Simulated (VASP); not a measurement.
# SnSeS: G0W0 gap of a sheet against vacuum, part 3 of 5

Wanted: the quasiparticle gap of a sheet of SnSeS, and how far the repeats disturb it.

VASP 6.6.1, plane waves and PAW; the level of theory is named at each step.

So far, gap on the k-mesh (eV): step 4 (empty bands, box 11 Å) 0.939.

### Step 5. G0W0, box 11 Å, bands in the sums 264

This step: G0W0 on PBE; plane waves and PAW (Sn_d_GW, S_GW, Se_GW) (VASP 6.6.1).

G0W0 keeps orbitals and screening fixed and shifts each of the lowest NBANDSGW levels once.

File INCAR:

```
SYSTEM = SnSeS
PREC = Accurate
ENCUT = 300
ISMEAR = 0
SIGMA = 0.01
LREAL = .FALSE.
GGA = PE
NBANDS = 264
ALGO = EVGW0
NELMGW = 1
ENCUTGW = 90
NOMEGA = 48
PRECFOCK = Fast
NBANDSGW = 24
LWAVE = .FALSE.
LCHARG = .FALSE.
```

File POSCAR:

```
SnSeS
1.0
    3.7385596700      0.0000000000      0.0000000000
   -1.8692798350      3.2376876478      0.0000000000
    0.0000000000      0.0000000000     11.0000000000
Sn S Se
1 1 1
Direct
    0.0000000000      0.0000000000      0.5047689121
    0.3333333333      0.6666666667      0.6387355097
    0.6666666667      0.3333333333      0.3564955782
```

File KPOINTS:

```
Automatic mesh
0
Gamma
9 9 1
0 0 0
```

The projector-augmented-wave data sets are Sn_d_GW, S_GW and Se_GW (PBE family, release 64).

Run with:

```
> mpirun -np 8 vasp_std
```

Log:

```text
[banner, memory and clock lines left out]
running    8 mpi-ranks, on    1 nodes
 distrk:  each k-point on    8 cores,    1 groups
 distr:  one band on    1 cores,    8 groups

 POSCAR found type information on POSCAR SnS Se
 POSCAR found :  3 types and       3 ions
 [... a notice as in an earlier step ...]

|                                                                             |
|           W    W    AA    RRRRR   N    N  II  N    N   GGGG   !!!           |
|           W    W   A  A   R    R  NN   N  II  NN   N  G    G  !!!           |
|           W    W  A    A  R    R  N N  N  II  N N  N  G       !!!           |
|           W WW W  AAAAAA  RRRRR   N  N N  II  N  N N  G  GGG   !            |
|           WW  WW  A    A  R   R   N   NN  II  N   NN  G    G                |
|           W    W  A    A  R    R  N    N  II  N    N   GGGG   !!!           |
|                                                                             |
|     The default for ENCUTGWSOFT is different in this version of VASP.       |
|     please manually set ENCUTGWSOFT =90 in the INCAR file.                  |
|                                                                             |

 LDA part: xc-table for (Slater+PW92), standard interpolation
 found WAVECAR, reading the header
 POSCAR, INCAR and KPOINTS ok, starting setup
 FFT: planning ... GRIDC
 FFT: planning ... GRID_SOFT
 FFT: planning ... GRID
 reading WAVECAR
 the WAVECAR file was read successfully
 initial charge from wavefunction
 available memory per node:     31.61 GB, setting MAXMEM to     32368

 The Fermi energy was updated, please check that it is located mid-gap
 values below the HOMO (VB) or above the LUMO (CB) will cause erroneous energies
 E-fermi :  -0.3159

 calculate exact exchange contribution
 the WAVEDER file was read successfully
energies w=
    0.000    0.000    0.423    0.000    0.844    0.000    1.261    0.000
    1.674    0.000    2.081    0.000    2.481    0.000    2.874    0.000
    3.260    0.000    3.638    0.000    4.010    0.000    4.376    0.000
    4.736    0.000    5.092    0.000    5.446    0.000    5.797    0.000
    6.147    0.000    6.499    0.000    6.853    0.000    7.211    0.000
    7.575    0.000    7.947    0.000    8.329    0.000    8.723    0.000
    9.133    0.000    9.562    0.000   10.013    0.000   10.491    0.000
   11.001    0.000   11.548    0.000   12.142    0.000   12.790    0.000
   13.505    0.000   14.300    0.000   15.195    0.000   16.214    0.000
   17.387    0.000   18.760    0.000   20.392    0.000   22.367    0.000
   24.814    0.000   27.925    0.000   32.016    0.000   37.632    0.000
   45.809    0.000   58.783    0.000   82.435    0.000  138.849    0.000
 responsefunction array rank=     272
 LDA part: xc-table for (Slater+PW92), standard interpolation

 min. memory requirement per mpi rank    321.8 MB, per node   2574.5 MB

 allocating   6 responsefunctions rank=   272
 shmem allocating  48 responsefunctions rank=   272
 response function shared by NCSHMEM nodes    1
 Doing            6  frequencies on each core in blocks of           48
NQ=   1    0.0000    0.0000    0.0000,
|.........|.........|.........|.........|.........|.........|.........|.........
 performed        680000 updates of chi_q(r,r)
 total number of BLAS operations        343.06 Gflops
NQ=   2    0.1111    0.0000    0.0000,
|.........|.........|.........|.........|.........|.........|.........|.........
 performed       1892000 updates of chi_q(r,r)
 total number of BLAS operations        906.63 Gflops
NQ=   3    0.2222    0.0000    0.0000,
|.........|.........|.........|.........|.........|.........|.........|.........
 performed       3104000 updates of chi_q(r,r)
 total number of BLAS operations       1527.72 Gflops
NQ=   4    0.3333    0.0000    0.0000,
|.........|.........|.........|.........|.........|.........|.........|.........
 performed       4316000 updates of chi_q(r,r)
 total number of BLAS operations       2198.88 Gflops
NQ=   5    0.4444    0.0000    0.0000,
|.........|.........|.........|.........|.........|.........|.........|.........
 performed       5528000 updates of chi_q(r,r)
 total number of BLAS operations       2839.76 Gflops
NQ=   6    0.1111    0.1111    0.0000,
|.........|.........|.........|.........|.........|.........|.........|.........
 performed       6854000 updates of chi_q(r,r)
 total number of BLAS operations       3508.55 Gflops
NQ=   7    0.2222    0.1111    0.0000,
|.........|.........|.........|.........|.........|.........|.........|.........
 performed       8409000 updates of chi_q(r,r)
 total number of BLAS operations       4323.84 Gflops
NQ=   8    0.3333    0.1111    0.0000,
|.........|.........|.........|.........|.........|.........|.........|.........
 performed       9964000 updates of chi_q(r,r)
 total number of BLAS operations       5190.88 Gflops
NQ=   9    0.4444    0.1111    0.0000,
|.........|.........|.........|.........|.........|.........|.........|.........
 performed      11290000 updates of chi_q(r,r)
 total number of BLAS operations       5902.98 Gflops
NQ=  10    0.2222    0.2222    0.0000,
|.........|.........|.........|.........|.........|.........|.........|.........
 performed      12616000 updates of chi_q(r,r)
 total number of BLAS operations       6648.46 Gflops
NQ=  11    0.3333    0.2222    0.0000,
|.........|.........|.........|.........|.........|.........|.........|.........
 performed      14171000 updates of chi_q(r,r)
 total number of BLAS operations       7515.49 Gflops
NQ=  12    0.3333    0.3333    0.0000,
|.........|.........|.........|.........|.........|.........|.........|.........
 performed      14991000 updates of chi_q(r,r)
 total number of BLAS operations       7922.25 Gflops
 resolving degeneracies of screened two electron integrals

 calculate QP shifts <psi_nk| G(iteration)W_0 |psi_nk>: iteration 1
 entering main loop
```

Run time: 2.9 min. Hardware: 8 MPI ranks of AMD EPYC 9R45, shared host; peak memory 2.7 GiB.

Parts of OUTCAR (step 5):

```text
   k-points           NKPTS =     12   k-points in BZ     NKDIM =     81   number of bands    NBANDS=    264

   NELECT =      26.0000    total number of electrons

 E-fermi :  -0.3159

 QP shifts <psi_nk| G(iteration)W_0 |psi_nk>: iteration 1
 for sc-GW calculations column KS-energies equals QP-energies in previous step
 and V_xc(KS)=  KS-energies - (<T + V_ion + V_H > + <T+V_H+V_ion>^1  + <V_x>^1)
 k-point   1 :       0.0000    0.0000    0.0000
  band No.  KS-energies  QP-energies   sigma(KS)   V_xc(KS)     V^pw_x(r,r')   Z            occupation Imag(sigma)
    ...
     10      -1.7324      -2.2173     -13.8162     -13.1492     -15.5519       0.7270       2.0000       0.1286
     11      -1.7324      -2.2173     -13.8162     -13.1492     -15.5519       0.7270       2.0000       0.1286
     12      -0.7854      -1.2917     -13.0468     -12.3638     -14.2866       0.7412       2.0000       0.1070
     13      -0.7854      -1.2917     -13.0468     -12.3638     -14.2866       0.7412       2.0000       0.1070
     14       0.9047       1.3900     -10.6843     -11.3063      -7.9256       0.7802       0.0000      -0.0207
     15       2.5276       2.9809      -9.5583     -10.1293      -6.0466       0.7940       0.0000      -0.0561
     16       4.0265       4.6113     -10.3345     -11.0930      -6.2436       0.7710       0.0000      -0.1215
     17       4.0265       4.6113     -10.3345     -11.0930      -6.2436       0.7710       0.0000      -0.1215
    ...

 k-point   2 :       0.1111    0.0000    0.0000
  band No.  KS-energies  QP-energies   sigma(KS)   V_xc(KS)     V^pw_x(r,r')   Z            occupation Imag(sigma)
    ...
     10      -2.0285      -2.6899     -12.7142     -11.7896     -14.8944       0.7153       2.0000       0.1600
     11      -1.9840      -2.4956     -13.5787     -12.8759     -15.3648       0.7278       2.0000       0.1407
     12      -1.5124      -2.0440     -12.7078     -11.9833     -14.1515       0.7337       2.0000       0.1318
     13      -0.8212      -1.3208     -13.1476     -12.4717     -14.4387       0.7392       2.0000       0.1072
     14       1.3913       1.9358     -11.2990     -12.0137      -8.4026       0.7619       0.0000      -0.0375
     15       3.1240       3.6007      -9.6786     -10.2866      -6.0510       0.7841       0.0000      -0.0768
     16       3.8293       4.2942      -8.9319      -9.5224      -5.2993       0.7873       0.0000      -0.1090
     17       4.3031       4.9118     -10.4655     -11.2592      -6.2825       0.7669       0.0000      -0.1379
    ...

[... 7 parts as in an earlier step ...]

[... 8 further parts left out ...]
```

This step gave:

| Item | Value |
| --- | --- |
| quasiparticle gap on the mesh | 1.901 eV |
| smallest direct quasiparticle gap on the mesh | 2.381 eV |
| gap of the starting orbitals on the mesh | 0.9389 eV |

GW takes the gap from 0.939 to 1.901 eV. The mesh misses a band edge: at the starting level the path gave a gap 0.06 eV smaller. The sheet keeps a typed, unrelaxed lattice constant, and the Coulomb interaction between its repeats isn't cut. Spin-orbit coupling is left out. The value holds for 264 bands, ENCUTGW = 90 eV and this mesh, and isn't shown to be converged in them.

### Step 6. Ground state with more vacuum, box 12.5 Å, height 12.5

This step: PBE; plane waves and PAW (Sn_d_GW, S_GW, Se_GW) (VASP 6.6.1).

The cell is made 12.5 Å high around the same sheet, and the chain is run again; the band count grows with the volume, so that the sums reach the same energy.

File INCAR:

```
SYSTEM = SnSeS
PREC = Accurate
ENCUT = 300
EDIFF = 1E-08
NELM = 100
ISMEAR = 0
SIGMA = 0.01
LREAL = .FALSE.
ALGO = Normal
GGA = PE
NBANDS = 19
LORBIT = 11
LWAVE = .TRUE.
LCHARG = .FALSE.
KPAR = 8
```

File POSCAR:

```
SnSeS
1.0
    3.7385596700      0.0000000000      0.0000000000
   -1.8692798350      3.2376876478      0.0000000000
    0.0000000000      0.0000000000     12.5000000000
Sn S Se
1 1 1
Direct
    0.0000000000      0.0000000000      0.5041966426
    0.3333333333      0.6666666667      0.6220872485
    0.6666666667      0.3333333333      0.3737161088
```

KPOINTS is that of step 5.

Run with:

```
> mpirun -np 8 vasp_std
```

Log:

```text
[... set-up lines as in an earlier step ...]
 entering main loop
       N       E                     dE             d eps       ncg     rms          rms(c)
DAV:   1     0.198000876338E+03    0.19800E+03   -0.83700E+03   592   0.269E+03
DAV:   2     0.130351445095E+02   -0.18497E+03   -0.17859E+03   792   0.618E+02
DAV:   3    -0.115441911071E+02   -0.24579E+02   -0.24433E+02   752   0.128E+02
DAV:   4    -0.127602713174E+02   -0.12161E+01   -0.12150E+01   744   0.241E+01
DAV:   5    -0.128821542899E+02   -0.12188E+00   -0.12187E+00   829   0.111E+01    0.750E+00
DAV:   6    -0.124881417358E+02    0.39401E+00   -0.93116E-01   770   0.260E+01    0.466E+00
DAV:   7    -0.124616035611E+02    0.26538E-01   -0.27642E-01   653   0.609E+00    0.129E+00
DAV:   8    -0.124593785443E+02    0.22250E-02   -0.32390E-02   624   0.420E+00    0.154E-01
DAV:   9    -0.124589011746E+02    0.47737E-03   -0.50817E-03   626   0.107E+00    0.449E-02
DAV:  10    -0.124589738444E+02   -0.72670E-04   -0.78359E-04   561   0.209E-01    0.207E-02
DAV:  11    -0.124589903870E+02   -0.16543E-04   -0.11109E-04   750   0.698E-02    0.135E-02
DAV:  12    -0.124590340608E+02   -0.43674E-04   -0.53749E-05   588   0.401E-02    0.689E-03
DAV:  13    -0.124590696812E+02   -0.35620E-04   -0.78674E-06   662   0.280E-02    0.585E-03
DAV:  14    -0.124591296978E+02   -0.60017E-04   -0.98443E-06   534   0.185E-02    0.328E-03
DAV:  15    -0.124591455122E+02   -0.15814E-04   -0.35119E-06   599   0.118E-02    0.159E-03
DAV:  16    -0.124591553208E+02   -0.98086E-05   -0.14776E-06   540   0.152E-02    0.118E-03
DAV:  17    -0.124591570256E+02   -0.17047E-05   -0.21230E-07   645   0.569E-03    0.464E-04
DAV:  18    -0.124591583133E+02   -0.12877E-05   -0.14023E-07   540   0.233E-03    0.239E-04
DAV:  19    -0.124591584349E+02   -0.12159E-06   -0.19439E-08   509   0.722E-04    0.161E-04
DAV:  20    -0.124591584756E+02   -0.40679E-07   -0.12804E-08   485   0.598E-04    0.639E-05
DAV:  21    -0.124591584842E+02   -0.86061E-08   -0.13703E-09   493   0.359E-04
   1 F= -.12459158E+02 E0= -.12459158E+02  d E =-.450384E-47
 writing wavefunctions
```

Run time: 6.6 s. Hardware: 8 MPI ranks; peak memory 1.7 GiB.

From OUTCAR (step 6):

```text
   ENCUT  =  300.0 eV  22.05 Ry    4.70 a.u.   5.28  5.28 17.65*2*pi/ulx,y,z

   NELECT =      26.0000    total number of electrons

 E-fermi :  -1.3255

 k-point     1 :       0.0000    0.0000    0.0000
  band No.  band energies     occupation
    ...
      9      -2.7298      2.00000
     10      -2.3709      2.00000
     11      -2.3709      2.00000
     12      -1.4256      2.00000
     13      -1.4256      2.00000
     14       0.2746      0.00000
     15       1.8876      0.00000
     16       3.3871      0.00000
     17       3.3871      0.00000
     18       4.0737      0.00000
    ...

  Total        0.5810416      0.5810416     -0.2156042      0.0000000      0.0000000      0.0000000
  in kB        6.1527394      6.1527394     -2.2830666      0.0000000      0.0000000      0.0000000
  external PRESSURE =       3.3408041 kB  Pullay stress =       0.0000000 kB

 POSITION                                       TOTAL-FORCE (eV/Angst)
 -----------------------------------------------------------------------------------
      0.00000      0.00000      6.30246        -0.000000      0.000000     -0.006140
     -0.00000      2.15846      7.77609         0.000000     -0.000000      0.007607
      1.86928      1.07923      4.67145        -0.000000     -0.000000     -0.001466
 -----------------------------------------------------------------------------------
    total drift:                               -0.000000      0.000000     -0.000013

  FREE ENERGIE OF THE ION-ELECTRON SYSTEM (eV)
  ---------------------------------------------------
  free  energy   TOTEN  =       -12.4591584842 eV

  energy  without entropy=      -12.4591584842  energy(sigma->0) =      -12.45915848

[... 3 parts as in an earlier step ...]

[... 13 further parts left out ...]
```

Numbers from this step:

```yaml
fermi_energy: -1.325 eV
gap_on_the_k_mesh: 0.9395 eV
```

### Step 7. Empty bands, box 12.5 Å, height 12.5

The empty bands are made again, for the run that follows.

File INCAR:

```
SYSTEM = SnSeS
PREC = Accurate
ENCUT = 300
ISMEAR = 0
SIGMA = 0.01
LREAL = .FALSE.
GGA = PE
NBANDS = 296
ALGO = Exact
NELM = 1
LWAVE = .TRUE.
LCHARG = .FALSE.
LOPTICS = .TRUE.
NEDOS = 1000
CSHIFT = 0.1
```

POSCAR is that of step 6.

KPOINTS is that of step 6.

Run with:

```
> mpirun -np 8 vasp_std
```

Log:

```text
[banner, memory and clock lines left out]
running    8 mpi-ranks, on    1 nodes
[...]
[... a notice as in an earlier step ...]

 LDA part: xc-table for (Slater+PW92), standard interpolation
 found WAVECAR, reading the header
  number of bands has changed, file:    19 present:   296
  trying to continue reading WAVECAR, but it might fail
 POSCAR, INCAR and KPOINTS ok, starting setup
[...]
reading WAVECAR
 random initialization beyond band           19
 the WAVECAR file was read successfully
 initial charge from wavefunction
 entering main loop
       N       E                     dE             d eps       ncg     rms          rms(c)
DIA:   1    -0.124591584875E+02   -0.12459E+02    0.00000E+00     0   0.000E+00
   1 F= -.12459158E+02 E0= -.12459158E+02  d E =-.783425E-63
 writing wavefunctions
 optical routines
 imaginary and real dielectric function
 recalculating local potential from charge density
 direction            1
 direction            2
 direction            3
```

Run time: 25 s. Hardware: 8 MPI ranks; peak memory 2.1 GiB.

From OUTCAR (step 7):

```text
  Total        0.5810864      0.5810864     -0.2155325      0.0000000     -0.0000000      0.0000000
  in kB        6.1532141      6.1532141     -2.2823072      0.0000000     -0.0000000      0.0000000
  external PRESSURE =       3.3413737 kB  Pullay stress =       0.0000000 kB

 POSITION                                       TOTAL-FORCE (eV/Angst)
 -----------------------------------------------------------------------------------
      0.00000      0.00000      6.30246         0.000000      0.000000     -0.006083
     -0.00000      2.15846      7.77609        -0.000000      0.000000      0.007582
      1.86928      1.07923      4.67145         0.000000     -0.000000     -0.001499
 -----------------------------------------------------------------------------------
    total drift:                               -0.000000      0.000000      0.000061

  FREE ENERGIE OF THE ION-ELECTRON SYSTEM (eV)
  ---------------------------------------------------
  free  energy   TOTEN  =       -12.4591584875 eV

  energy  without entropy=      -12.4591584875  energy(sigma->0) =      -12.45915849

[... 1 part as in an earlier step ...]

[... 2 further parts left out ...]
[key lines of the parts left out:]
E-fermi :  -1.3088
```

WAVECAR now holds 296 bands for 26 electrons.

(Part 3 of 5 ends here.)

[Lines on the potential files, build, host, timing and source positions are cut from VASP's logs without a mark.]

[Logs are printed without paths, hosts, clocks, repeated set-up lines and the standing remarks that a program may print on its own settings, such as how far it seeks lower states.]

[Hosts, paths, dates, database ids (printed as entryN), source tags and the programs' standing remarks are cut or masked in the printed files.]

[Pressures printed for these runs are not shown converged in the cutoff: they can be off by several GPa and have the wrong sign.]

[In band tables of VASP the shares of atoms and orbitals are scaled to a sum of 1 inside the atoms' spheres.]
